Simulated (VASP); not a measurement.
Output of a VASP run:

**OSZICAR**
```
       N       E                     dE             d eps       ncg     rms          rms(c)
DAV:   1     0.631981749057E+02    0.63198E+02   -0.97118E+03   840   0.154E+03
DAV:   2    -0.184051842232E+02   -0.81603E+02   -0.75454E+02  1088   0.285E+02
DAV:   3    -0.223780643964E+02   -0.39729E+01   -0.39398E+01  1092   0.568E+01
DAV:   4    -0.225102140560E+02   -0.13215E+00   -0.13207E+00  1116   0.932E+00
DAV:   5    -0.225128417583E+02   -0.26277E-02   -0.26276E-02  1080   0.116E+00    0.337E+01
DAV:   6    -0.193315649459E+02    0.31813E+01   -0.16032E+01  1024   0.306E+01    0.334E+01
DAV:   7    -0.191636197887E+02    0.16795E+00   -0.12611E+00  1056   0.867E+00    0.245E+01
DAV:   8    -0.191430124631E+02    0.20607E-01   -0.26173E-01  1052   0.497E+00    0.805E+00
DAV:   9    -0.191323890273E+02    0.10623E-01   -0.41332E-02  1084   0.177E+00    0.740E-01
DAV:  10    -0.191324447655E+02   -0.55738E-04   -0.54232E-04  1044   0.245E-01    0.640E-01
DAV:  11    -0.191325539284E+02   -0.10916E-03   -0.89299E-04   948   0.326E-01    0.958E-02
DAV:  12    -0.191325449507E+02    0.89778E-05   -0.75253E-05  1016   0.861E-02    0.111E-01
DAV:  13    -0.191325448003E+02    0.15035E-06   -0.30829E-06   980   0.195E-02
   1 F= -.18239435E+02 E0= -.18239406E+02  d E =-.182394E+02
       N       E                     dE             d eps       ncg     rms          rms(c)
DAV:   1    -0.194690250101E+02   -0.33648E+00   -0.90308E+00  1164   0.264E+01    0.765E+00
DAV:   2    -0.191200591368E+02    0.34897E+00   -0.64821E-01  1028   0.769E+00    0.297E+00
DAV:   3    -0.190475303519E+02    0.72529E-01   -0.37429E-01  1328   0.439E+00    0.321E+00
DAV:   4    -0.190491702005E+02   -0.16398E-02   -0.32909E-02  1232   0.145E+00    0.209E+00
DAV:   5    -0.190606573466E+02   -0.11487E-01   -0.15389E-02  1332   0.777E-01    0.197E-01
DAV:   6    -0.190612088064E+02   -0.55146E-03   -0.19620E-03  1320   0.319E-01    0.181E-01
DAV:   7    -0.190614105956E+02   -0.20179E-03   -0.25672E-04  1072   0.165E-01    0.119E-02
DAV:   8    -0.190614112104E+02   -0.61486E-06   -0.19676E-05   976   0.368E-02    0.105E-02
DAV:   9    -0.190614128409E+02   -0.16305E-05   -0.24577E-06   920   0.152E-02    0.430E-03
DAV:  10    -0.190614126808E+02    0.16016E-06   -0.20400E-07   512   0.482E-03
   2 F= -.18226552E+02 E0= -.18226393E+02  d E =0.128834E-01
       N       E                     dE             d eps       ncg     rms          rms(c)
DAV:   1    -0.192573193341E+02   -0.19591E+00   -0.29985E+00  1148   0.151E+01    0.435E+00
DAV:   2    -0.191390071857E+02    0.11831E+00   -0.25875E-01  1052   0.489E+00    0.187E+00
DAV:   3    -0.191145654947E+02    0.24442E-01   -0.16514E-01  1316   0.268E+00    0.196E+00
DAV:   4    -0.191160625727E+02   -0.14971E-02   -0.87884E-03  1140   0.772E-01    0.130E+00
DAV:   5    -0.191207656934E+02   -0.47031E-02   -0.57954E-03  1336   0.530E-01    0.150E-01
DAV:   6    -0.191209057921E+02   -0.14010E-03   -0.90235E-04  1312   0.221E-01    0.115E-01
DAV:   7    -0.191209599744E+02   -0.54182E-04   -0.94361E-05  1044   0.109E-01    0.590E-03
DAV:   8    -0.191209604427E+02   -0.46837E-06   -0.47569E-06  1024   0.185E-02
   3 F= -.18252596E+02 E0= -.18252507E+02  d E =-.131609E-01
```

**OUTCAR**
```
------------------------ aborting loop because EDIFF is reached ----------------------------------------
  FORCE on cell =-STRESS in cart. coord.  units (eV):
  Direction    XX          YY          ZZ          XY          YZ          ZX
  --------------------------------------------------------------------------------------
  Total        0.8526613      0.8526613      0.8526613     -0.0000000      0.0000000      0.0000000
  in kB       49.0958330     49.0958330     49.0958330     -0.0000000      0.0000000      0.0000000
  external PRESSURE =      -0.9041670 kB  Pullay stress =      50.0000000 kB
  volume of cell :       27.83
      direct lattice vectors                 reciprocal lattice vectors
    -0.000000000  2.405124120  2.405124120    -0.207889479  0.207889479  0.207889479
     2.405124120 -0.000000000  2.405124120     0.207889479 -0.207889479  0.207889479
     2.405124120  2.405124120  0.000000000     0.207889479  0.207889479 -0.207889479
 POSITION                                       TOTAL-FORCE (eV/Angst)
 -----------------------------------------------------------------------------------
      0.00000      0.00000      0.00000        -0.000000     -0.000000     -0.000000
      2.40512      2.40512      2.40512         0.000000      0.000000      0.000000
 -----------------------------------------------------------------------------------
    total drift:                                0.000000      0.000000      0.000000
  FREE ENERGIE OF THE ION-ELECTRON SYSTEM (eV)
  ---------------------------------------------------
  free  energy   TOTEN  =       -19.1209604427 eV

  energy  without entropy=      -19.1207823651  energy(sigma->0) =      -19.12087140
  enthalpy is  TOTEN    =       -18.2525962667 eV   P V=        0.8683641760

 reached required accuracy - stopping structural energy minimisation
```
(Selected blocks of OUTCAR.)

POSCAR:
```
YN
1
    0.0000000000     2.4277562656     2.4277562656
    2.4277562656     0.0000000000     2.4277562656
    2.4277562656     2.4277562656     0.0000000000
Y N
1 1
Direct
  0.0000000000   0.0000000000   0.0000000000
  0.5000000000   0.5000000000   0.5000000000
```

Task: Write an INCAR and KPOINTS that could have produced this output.

Result: Several could match; the one computed here: the input of the run itself, PBEsol GGA, plane waves, VASP's PBE PAW potentials (set 64).

INCAR:
```
SYSTEM = YN
PREC = Accurate; ENCUT = 620; LREAL = .FALSE.
LASPH = .TRUE.
EDIFF = 1E-6; NELM = 100; ALGO = Normal
LMAXMIX = 4
ISMEAR = 0; SIGMA = 0.05
GGA = PS
IBRION = 2; NSW = 40; ISIF = 3
EDIFFG = -0.02; PSTRESS = 50
LWAVE = .FALSE.; LCHARG = .FALSE.
```

KPOINTS:
```
kpoints
0
Gamma
 9 9 9
0 0 0
```

POTCAR, in this order: Y_sv N (PBE.64 set). Program: vasp_std.

Energy and stress use the plane-wave basis of the starting cell.

The compound is YN in the rock salt structure. This run relaxes it under an external pressure of 5 GPa. Symmetry was kept, so distortions that lower it aren't found.
